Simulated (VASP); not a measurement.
```
Sb
1.0
    4.03649    -2.19810     0.00000
    4.03649     2.19810     0.00000
    2.83950     0.00000     3.61416
Sb
2
Cartesian
  2.54806   0.00000   0.84391
  8.36441   0.00000   2.77025
```

The base run (VASP): PBE GGA, plane waves, VASP's PBE PAW potentials (set 64). Settings: 400 eV cut-off, 9×9×9 Γ-centred mesh, first-order Methfessel-Paxton smearing of 0.10 eV, potentials Sb.

The base run took about 10 core-seconds. Times come from single runs on busy shared machines, so they are rough: good to a factor of about 2.

Pressures at a finite cut-off hold a Pulay part. For the base run's potential it is small at 400 eV, as the rows at 520 and 800 eV show.

```csv
setting,cost over the base run,electronic steps,bands,pressure (GPa)
base run,reference,10,9,-0.53
ENCUT = 520,within a factor of 2,10,9,-0.53
"ENCUT = 520, POTCAR Sb_GW (PBE.64 set)",within a factor of 2,10,9,-0.65
ENCUT = 800,about 2 times,10,9,-0.53
"ENCUT = 520, POTCAR Sb_d_GW (PBE.64 set)",…,…,…,…
```

Problem. Fill in the missing entries.

Solution. 
- ENCUT = 520, POTCAR Sb_d_GW (PBE.64 set), cost over the base run: about 4 times
- ENCUT = 520, POTCAR Sb_d_GW (PBE.64 set), electronic steps: 11
- ENCUT = 520, POTCAR Sb_d_GW (PBE.64 set), bands: 19
- ENCUT = 520, POTCAR Sb_d_GW (PBE.64 set), pressure (GPa): -0.61

Left out are runs that failed, have no time on record or changed the cell.

The compound is Sb in the a7 structure. The cell was not relaxed at this level.
